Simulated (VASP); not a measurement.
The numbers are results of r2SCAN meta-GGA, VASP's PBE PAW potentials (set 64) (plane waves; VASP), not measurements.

The input files of a VASP run:

POSCAR:
```
EuO
1.0
  0.0000000000   2.4676889616   2.4676889616
  2.4676889616   0.0000000000   2.4676889616
  2.4676889616   2.4676889616   0.0000000000
Eu O
1 1
Direct
  0.0000000000   0.0000000000   0.0000000000
  0.5000000000   0.5000000000   0.5000000000
```

File KPOINTS:
```
Automatic mesh
0
Gamma
10 10 10
0 0 0
```

### INCAR
```
LMIXTAU = .TRUE.
SYSTEM = EuO
LREAL = .FALSE.   # projection in real space or not
LASPH = .TRUE.   # aspherical one-centre terms
LMAXMIX = 6   # l cut-off of mixed one-centre charges
PREC = Accurate
NEDOS = 601
LWAVE = .FALSE.
ALGO = Normal
ISMEAR = -5   # tetrahedra, Bloechl
LCHARG = .FALSE.
METAGGA = R2SCAN
ISIF = 2   # forces and stress, cell fixed
EDIFF = 1E-7
ENCUT = 520   # plane-wave cut-off (eV)
LORBIT = 11   # lm-projected
NELM = 100   # most electronic steps
```

File KPOINTS_OPT:
```
k-points along high-symmetry lines
10
Line-mode
Reciprocal
  0.000000   0.000000   0.000000 ! GAMMA
  0.500000   0.000000   0.500000 ! X

  0.500000   0.000000   0.500000 ! X
  0.625000   0.250000   0.625000 ! U

  0.375000   0.375000   0.750000 ! K
  0.000000   0.000000   0.000000 ! GAMMA

  0.000000   0.000000   0.000000 ! GAMMA
  0.500000   0.500000   0.500000 ! L

  0.500000   0.500000   0.500000 ! L
  0.500000   0.250000   0.750000 ! W

  0.500000   0.250000   0.750000 ! W
  0.500000   0.000000   0.500000 ! X
```

POTCAR, in this order: Eu_2 O (PBE.64 set). Program: vasp_std.

What VASP printed:

**OSZICAR**
```
       N       E                     dE             d eps       ncg     rms          rms(c)
DAV:   1     0.675331155270E+02    0.67533E+02   -0.64158E+03  1058   0.126E+03
DAV:   2    -0.357300256977E+02   -0.10326E+03   -0.98037E+02  1537   0.336E+02
DAV:   3    -0.445622826670E+02   -0.88323E+01   -0.87257E+01  1591   0.103E+02
DAV:   4    -0.447141352906E+02   -0.15185E+00   -0.15150E+00  1682   0.115E+01
DAV:   5    -0.447147815965E+02   -0.64631E-03   -0.64608E-03  1540   0.683E-01    0.187E+01
DAV:   6    -0.400895464405E+02    0.46252E+01   -0.80188E+00  1590   0.288E+01    0.158E+01
DAV:   7    -0.400244781639E+02    0.65068E-01   -0.39603E-01  1307   0.760E+00    0.957E+00
DAV:   8    -0.410067378254E+02   -0.98226E+00   -0.57986E-01  1436   0.101E+01    0.117E+00
DAV:   9    -0.401889926503E+02    0.81775E+00   -0.26974E-01  1488   0.764E+00    0.496E-01
DAV:  10    -0.402978301223E+02   -0.10884E+00   -0.99604E-02  1564   0.361E+00    0.751E-01
DAV:  11    -0.402288048183E+02    0.69025E-01   -0.55346E-02  1511   0.276E+00    0.368E-01
DAV:  12    -0.402268308803E+02    0.19739E-02   -0.58860E-03  1142   0.103E+00    0.883E-02
DAV:  13    -0.402271499970E+02   -0.31912E-03   -0.25398E-03  1567   0.492E-01    0.114E-01
DAV:  14    -0.402276651330E+02   -0.51514E-03   -0.14357E-04  1452   0.140E-01    0.809E-02
DAV:  15    -0.402278829122E+02   -0.21778E-03   -0.19055E-04  1437   0.130E-01    0.212E-02
DAV:  16    -0.402279795576E+02   -0.96645E-04   -0.69567E-05  1510   0.104E-01    0.482E-03
DAV:  17    -0.402279778318E+02    0.17259E-05   -0.69701E-07  1248   0.109E-02    0.470E-03
DAV:  18    -0.402279807908E+02   -0.29590E-05   -0.75417E-07  1364   0.886E-03    0.426E-03
DAV:  19    -0.402279808632E+02   -0.72464E-07   -0.98813E-07  1249   0.998E-03
   1 F= -.40227981E+02 E0= -.40227981E+02  d E =0.000000E+00
       N       E                     dE             ncg
       N       E                     dE             ncg
```

OUTCAR:
```
------------------------ aborting loop because EDIFF is reached ----------------------------------------
  FORCE on cell =-STRESS in cart. coord.  units (eV):
  Direction    XX          YY          ZZ          XY          YZ          ZX
  --------------------------------------------------------------------------------------
  Total       -0.0144416     -0.0144416     -0.0144416     -0.0000000      0.0000000     -0.0000000
  in kB       -0.7698811     -0.7698811     -0.7698811     -0.0000000      0.0000000     -0.0000000
  external PRESSURE =      -0.7698811 kB  Pullay stress =       0.0000000 kB
  volume of cell :       30.05
      direct lattice vectors                 reciprocal lattice vectors
     0.000000000  2.467688962  2.467688962    -0.202618729  0.202618729  0.202618729
     2.467688962  0.000000000  2.467688962     0.202618729 -0.202618729  0.202618729
     2.467688962  2.467688962  0.000000000     0.202618729  0.202618729 -0.202618729
 POSITION                                       TOTAL-FORCE (eV/Angst)
 -----------------------------------------------------------------------------------
      0.00000      0.00000      0.00000        -0.000000      0.000000     -0.000000
      2.46769      2.46769      2.46769         0.000000      0.000000      0.000000
 -----------------------------------------------------------------------------------
    total drift:                                0.000000      0.000000      0.000000
  FREE ENERGIE OF THE ION-ELECTRON SYSTEM (eV)
  ---------------------------------------------------
  free  energy   TOTEN  =       -40.2279808632 eV

  energy  without entropy=      -40.2279808632  energy(sigma->0) =      -40.22798086

 total charge

# of ion       s       p       d       tot
------------------------------------------
    1        0.349   6.935   0.983   8.267
    2        1.562   3.482   0.000   5.044
--------------------------------------------------
tot          1.910  10.418   0.983  13.311
```
(Selected blocks of OUTCAR.)

The 4f electrons are frozen in the core of the lanthanide potential, so 4f levels, which can set the real gap, and their magnetism are missing.

The compound is EuO in the rock salt structure. It was relaxed first, which changed the volume by -11 %.
